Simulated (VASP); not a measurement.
# LaSb (P6_3/mmc) in VASP: further runs

The runs below take LaSb through single point, with PBEsol.

Everything below comes from runs of VASP 6.6.1. Logs are shortened: lines on timing, memory, paths and dates and some standing lists are left out, and cuts for length are marked.

## 1. The cell of the first run

The structure is hexagonal, space group P6_3/mmc (No. 194). Conventional cell: a = 5.397 Å, b = 5.397 Å, c = 6.328 Å, α = 90.00°, β = 90.00°, γ = 120.00°. Within 4.1 Å of La (site symmetry -6m2) lie 5 Sb at 3.12 to 3.16 Å. Within 4.1 Å of Sb (site symmetry -6m2) lie 5 La at 3.12 to 3.16 Å.

## 2. Single point, PBEsol (39.91 Å³/atom)

INCAR reads:

```
PREC = Accurate
ENCUT = 520
EDIFF = 1E-6
ISMEAR = 0
SIGMA = 0.05
LREAL = False
LASPH = True
NELM = 80
ALGO = Normal
ISIF = 2
LWAVE = False
LCHARG = True
GGA = PS
LELF = True
LVHAR = True
NBANDS = 24
```

KPOINTS reads:

```
Automatic mesh
0
Gamma
  8 8 4
```

POSCAR reads:

```
LaSb
1.0
    5.3974595218      0.0000000000      0.0000000000
   -2.6987297609      4.6743370618      0.0000000000
    0.0000000000      0.0000000000      6.3276317520
La Sb
2 2
Direct
    0.6666666667      0.3333333333      0.0626000000
    0.3333333333      0.6666666667      0.5626000000
    0.6666666667      0.3333333333      0.5626000000
    0.3333333333      0.6666666667      0.0626000000
```

Potentials or basis: VASP PAW PBE potentials, release 64 (La, Sb).

On the command line:

```
$ cat potpaw_PBE.64/La/POTCAR potpaw_PBE.64/Sb/POTCAR > POTCAR
$ mpirun -np 1 vasp_std > vasp.out
```

OUTCAR:

```text
PREC = Accurate
   ENCUT = 520
   EDIFF = 1E-6
   ISMEAR = 0
   LREAL = False
   LASPH = True
   NELM = 80
   ISIF = 2
   GGA = PS

 ion  position               nearest neighbor table
   1  0.667  0.333  0.063-   4 3.12   4 3.12   4 3.12   3 3.16   3 3.16
   2  0.333  0.667  0.563-   3 3.12   3 3.12   3 3.12   4 3.16   4 3.16
   3  0.667  0.333  0.563-   2 3.12   2 3.12   2 3.12   1 3.16   1 3.16
   4  0.333  0.667  0.063-   1 3.12   1 3.12   1 3.12   2 3.16   2 3.16

  LATTYP: Found a hexagonal cell.
 ALAT       =     5.3974595218
 C/A-ratio  =     1.1723351933

  Lattice vectors:

 A1 = (   5.3974595218,   0.0000000000,   0.0000000000)
 A2 = (  -2.6987297609,   4.6743370618,   0.0000000000)
 A3 = (   0.0000000000,   0.0000000000,   6.3276317520)

Analysis of symmetry for initial positions (statically):
=====================================================================
 Subroutine PRICEL returns:
 Original cell was already a primitive cell.

 Routine SETGRP: Setting up the symmetry group for a
 hexagonal supercell.

 Subroutine GETGRP returns: Found 24 space group operations
 (whereof  6 operations were pure point group operations)
 out of a pool of 24 trial point group operations.

The static configuration has the point symmetry C_3v.
 The point group associated with its full space group is D_6h.

Analysis of symmetry for dynamics (positions and initial velocities):
=====================================================================
 Subroutine PRICEL returns:
 Original cell was already a primitive cell.

 Routine SETGRP: Setting up the symmetry group for a
 hexagonal supercell.

 Subroutine GETGRP returns: Found 24 space group operations
 (whereof  6 operations were pure point group operations)
 out of a pool of 24 trial point group operations.

The dynamic configuration has the point symmetry C_3v.
 The point group associated with its full space group is D_6h.

 Subroutine INISYM returns: Found 24 space group operations
 (whereof  6 operations are pure point group operations),
 and found     1 'primitive' translations

----------------------------------------------------------------------------------------

                                     Primitive cell

  volume of cell :     159.6433

  direct lattice vectors                    reciprocal lattice vectors
     5.397459522  0.000000000  0.000000000     0.185272348  0.106967040  0.000000000
    -2.698729761  4.674337062  0.000000000     0.000000000  0.213934080  0.000000000
[... 90 lines left out ...]
   LREAL  =      F    real-space projection
   EDIFFG = 0.1E-04   stopping-criterion for IOM
   NSW    =      0    number of steps for IOM
   IBRION =     -1    ionic relax: 0-MD 1-quasi-New 2-CG
   NFREE  =      0    steps in history (QN), initial steepest desc. (CG)
   ISIF   =      2    stress and relaxation
   ISYM   =      2    0-nonsym 1-usesym 2-fastsym
   POTIM  = 0.5000    time-step for ionic-motion
   TEBEG  =    0.0;   TEEND  =   0.0 temperature during run
   PSTRESS=    0.0 pullay stress
   NELECT =      32.0000    total number of electrons
   NUPDOWN=      -1.0000    fix difference up-down
   EMIN   =  10.00;   EMAX   =-10.00  energy-range for DOS
   EFERMI =   0.00;   METHOD = LEGACY
   ISMEAR =     0;   SIGMA  =   0.05  broadening in eV -4-tet -1-fermi 0-gaus
   EFERMI_NEDOS =   21; number of points for ismear=-14 and -15
   IALGO  =     38    algorithm
   IMIX   =      4    mixing-type and parameters
     AMIX     =   0.40;   BMIX     =  1.00
     AMIX_MAG =   1.60;   BMIX_MAG =  1.00
  volume/ion in A,a.u.               =      39.91       269.33
  Fermi-wavevector in a.u.,A,eV,Ry     =   0.958094  1.810534 12.489378  0.917943
  Thomas-Fermi vector in A             =   2.087170
   LORBIT       =      0    0 simple, 1 ext, 2 COOP (PROOUT), +10 PAW based schemes
   GGA     = PS    functional components
   LHFCALC =     F    Hartree Fock is set to
   AEXX    =    0.0000 exact exchange contribution
   IVDW    =     0    specifies the selected vdW correction
   LEPSILON=     F    determine dielectric tensor
   LRPA    =     F    only Hartree local field effects (RPA)
 non-spin polarized calculation
 Gauss-broadening in eV      SIGMA  =   0.05
  energy-cutoff  :      520.00
  volume of cell :      159.64
 maximum number of plane-waves:      4328
   NGX = 21   NGY = 21   NGZ = 23

 number of electron      31.9999998 magnetization

 Free energy of the ion-electron system (eV)
  ---------------------------------------------------
  ext. energy  EPLUGINS =         0.00000000
  ---------------------------------------------------
  free energy    TOTEN  =       -23.56158325 eV

  energy without entropy =      -23.56041132  energy(sigma->0) =      -23.56099728

 E-fermi :   5.1468     XC(G=0):  -8.6262

 val. band max:        5.1227554406   @ k =   0.1250   0.0000   0.0000
 cond. band min:       5.1544914217   @ k =   0.3750   0.2500   0.0000
 fundamental gap:      0.0317359811
 Fermi energy:         5.1468366777

 k-point     1 :       0.0000    0.0000    0.0000
  band No.  band energies     occupation
      1     -27.4666      2.00000
      2     -27.4353      2.00000
      3     -11.3394      2.00000
      4     -11.2610      2.00000
      5     -11.2610      2.00000
      6     -11.1552      2.00000
[... 637 lines left out ...]
     23       7.2454      0.00000
     24       7.2459      0.00000

 [... further k-points ...]

------------------------ aborting loop because EDIFF is reached ----------------------------------------

  FORCE on cell =-STRESS in cart. coord.  units (eV):
  Direction    XX          YY          ZZ          XY          YZ          ZX
  --------------------------------------------------------------------------------------
  -------------------------------------------------------------------------------------
  Total        1.9751343      1.9751343      1.9408784      0.0000000      0.0000000      0.0000000
  in kB       19.8224165     19.8224165     19.4786252      0.0000000      0.0000000      0.0000000
  external PRESSURE =      19.7078194 kB  Pullay stress =       0.0000000 kB

 VOLUME and BASIS-vectors are now :
 -----------------------------------------------------------------------------
  energy-cutoff  :      520.00
  volume of cell :      159.64
      direct lattice vectors                 reciprocal lattice vectors
     5.397459522  0.000000000  0.000000000     0.185272348  0.106967040  0.000000000
    -2.698729761  4.674337062  0.000000000     0.000000000  0.213934080  0.000000000
     0.000000000  0.000000000  6.327631752     0.000000000  0.000000000  0.158037010

 POSITION                                       TOTAL-FORCE (eV/Angst)
 -----------------------------------------------------------------------------------
      2.69873      1.55811      0.39611         0.000000      0.000000     -0.000000
     -0.00000      3.11622      3.55993        -0.000000     -0.000000      0.000000
      2.69873      1.55811      3.55993        -0.000000      0.000000      0.000000
     -0.00000      3.11622      0.39611        -0.000000      0.000000      0.000000
 -----------------------------------------------------------------------------------
    total drift:                                0.000000     -0.000000      0.000002

  FREE ENERGIE OF THE ION-ELECTRON SYSTEM (eV)
  ---------------------------------------------------
  free  energy   TOTEN  =       -23.5615832486 eV

  energy  without entropy=      -23.5604113153  energy(sigma->0) =      -23.56099728
```

Run time: 1.8 min. Hardware: 1 thread of Intel Xeon 8259CL, shared host; peak memory 0.34 GiB.

What came out:

| Item | Value |
| --- | --- |
| Free energy | -23.5616 eV |
| Pressure | 2.0 GPa |
| Band gap on the k mesh | zero (bands 16 and 17 overlap by 0.25 eV) |

Levels at points of the mesh, in eV from the Fermi level:
```
           k point  band 13  band 14  band 15  band 16  band 17  band 18  band 19  band 20
(0.00, 0.00, 0.00)    -1.59    -1.59    -1.14     0.25     0.82     0.82     1.38     2.01
(0.50, 0.00, 0.00)    -1.03    -1.01    -0.97    -0.43     0.43     1.19     1.37     1.91
(0.00, 0.00, 0.50)    -1.81    -1.81    -1.81    -1.81     1.81     1.81     1.90     1.90
(0.50, 0.00, 0.50)    -1.45    -1.45    -1.10    -1.10     1.51     1.51     1.88     1.88
```

Caveat: semilocal functionals underestimate gaps, and a narrow one can read as zero; the PAW data sets were made with another functional, which shifts forces and pressure a little; spin-orbit coupling is left out, which moves the levels of the heavy elements.

## 3. Single point, PBEsol (40.74 Å³/atom)

This run uses another cell than the first one, of 40.74 Å³/atom.

INCAR reads:

```
ALGO = Normal
EDIFF = 1E-6
ENCUT = 520
GGA = PS
ISIF = 2
ISMEAR = 0
LASPH = T
LCHARG = F
LREAL = F
LWAVE = F
NBANDS = 24
NELM = 60
PREC = Accurate
SIGMA = 0.05
```

KPOINTS reads:

```
k-points
0
Gamma
  8 8 4
```

POSCAR reads:

```
LaSb
1.0
    5.4406626957      0.0000000000      0.0000000000
   -2.7203313478      4.7117521079      0.0000000000
    0.0000000000      0.0000000000      6.3572782997
La Sb
2 2
Direct
    0.6666666667      0.3333333333      0.0626000000
    0.3333333333      0.6666666667      0.5626000000
    0.6666666667      0.3333333333      0.5626000000
    0.3333333333      0.6666666667      0.0626000000
```

Potentials or basis: VASP PAW PBE potentials, release 64 (La, Sb).

On the command line:

```
$ cat potpaw_PBE.64/La/POTCAR potpaw_PBE.64/Sb/POTCAR > POTCAR
$ mpirun -np 1 vasp_std > vasp.out
```

Wall time 1.7 min (1 thread of Intel Xeon 8259CL, shared host); peak memory 0.34 GiB.

Results (log left out):

```yaml
Free_energy: -23.5924 eV
Pressure: 1.0 GPa
Band_gap_on_the_k_mesh: zero (bands 16 and 17 overlap by 0.20 eV)
```

Stress tensor (GPa, compression positive):
```
0.95 0.00 0.00
0.00 0.95 0.00
0.00 0.00 1.06
```

Levels at points of the mesh, in eV from the Fermi level:
| k point | band 14 | band 15 | band 16 | band 17 | band 18 | band 19 |
| --- | --- | --- | --- | --- | --- | --- |
| (0.00, 0.00, 0.00) | -1.57 | -1.17 | 0.22 | 0.81 | 0.81 | 1.34 |
| (0.50, 0.00, 0.00) | -1.02 | -0.97 | -0.45 | 0.43 | 1.16 | 1.33 |
| (0.00, 0.00, 0.50) | -1.80 | -1.80 | -1.80 | 1.75 | 1.75 | 1.84 |
| (0.50, 0.00, 0.50) | -1.44 | -1.12 | -1.12 | 1.47 | 1.47 | 1.82 |

Caveat: semilocal functionals underestimate gaps, and a narrow one can read as zero; the PAW data sets were made with another functional, which shifts forces and pressure a little; spin-orbit coupling is left out, which moves the levels of the heavy elements.

The gap in the log of VASP goes by the Fermi energy; the results here count the filled bands.